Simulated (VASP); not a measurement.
Given:

```xyz
12
Lattice="5.7413 0.0000 0.0000 0.0000 4.0597 0.0000 0.0000 0.0000 27.3676" Properties=species:S:1:pos:R:3 pbc="T T T"
Zn     0.0000     0.0000    18.7584
Zn     2.8706     2.0298    16.7285
Zn     0.0000     0.0000    14.6987
Zn     2.8706     2.0298    12.6689
Zn     5.7413     0.0000    10.6390
Zn     2.8706     2.0298     8.6092
Se     1.4353     0.0000    16.7285
Se     4.3059     2.0298    18.7584
Se     1.4353     0.0000    12.6689
Se     4.3059     2.0298    14.6987
Se     1.4353     0.0000     8.6092
Se     4.3059     2.0298    10.6390
```

All values below come from PBE GGA, VASP's PBE PAW potentials (set 64) (plane waves; VASP). Numerical set-up: PREC = Normal, EDIFF = 1E-5, 400 eV cut-off, 4×5×1 Γ-centred mesh, Gaussian smearing of 0.050 eV, potentials Zn Se.

Question: The ions are relaxed. Give the cell that the relaxation ends in.

Answer: 
```xyz
12
Lattice="5.7413 0.0000 0.0000 0.0000 4.0597 0.0000 0.0000 0.0000 27.3676" Properties=species:S:1:pos:R:3 pbc="T T T"
Zn     5.4201     0.0000    18.2751
Zn     2.9708     2.0298    16.8539
Zn     0.0850     0.0000    14.6393
Zn     2.9557     2.0298    12.7283
Zn     0.1002     0.0000    10.5136
Zn     2.5495     2.0298     9.0924
Se     1.5251     0.0000    16.6959
Se     4.2833     2.0298    18.9366
Se     1.5041     0.0000    12.6203
Se     4.3747     2.0298    14.7473
Se     1.4126     0.0000     8.4309
Se     4.3958     2.0298    10.6717
```

Question: How much energy does the relaxation gain?

Answer: The energy (σ→0) changes by -82.8 meV/atom, in 19 ionic steps.

| step | E(σ→0) (eV) | max force (eV/Å) | pressure (GPa) | volume (Å³) |
|---|---|---|---|---|
| 1 | -34.2796 | 1.471 | -0.57 | 637.87 |
| 2 | -34.5644 | 1.140 | -0.50 | 637.87 |
| 3 | -34.8851 | 0.550 | -0.29 | 637.87 |
| 4 | -34.8924 | 0.641 | -0.25 | 637.87 |
| 5 | -35.0590 | 0.462 | -0.37 | 637.87 |
| 6 | -35.2081 | 0.229 | -0.54 | 637.87 |
| 7 | -35.2144 | 0.268 | -0.57 | 637.87 |
| 8 | -35.2396 | 0.178 | -0.50 | 637.87 |
| 9 | -35.2396 | 0.180 | -0.49 | 637.87 |
| 10 | -35.2527 | 0.112 | -0.44 | 637.87 |
| 11 | -35.2567 | 0.136 | -0.40 | 637.87 |
| 12 | -35.2669 | 0.083 | -0.40 | 637.87 |
| 13 | -35.2696 | 0.074 | -0.37 | 637.87 |
| 14 | -35.2722 | 0.045 | -0.33 | 637.87 |
| 15 | -35.2722 | 0.046 | -0.32 | 637.87 |
| 16 | -35.2732 | 0.033 | -0.33 | 637.87 |
| 17 | -35.2732 | 0.033 | -0.32 | 637.87 |
| 18 | -35.2732 | 0.032 | -0.32 | 637.87 |
| 19 | -35.2735 | 0.022 | -0.31 | 637.87 |

The cell is a thin slab with vacuum, built from ZnSe (zinc blende): (110) face.
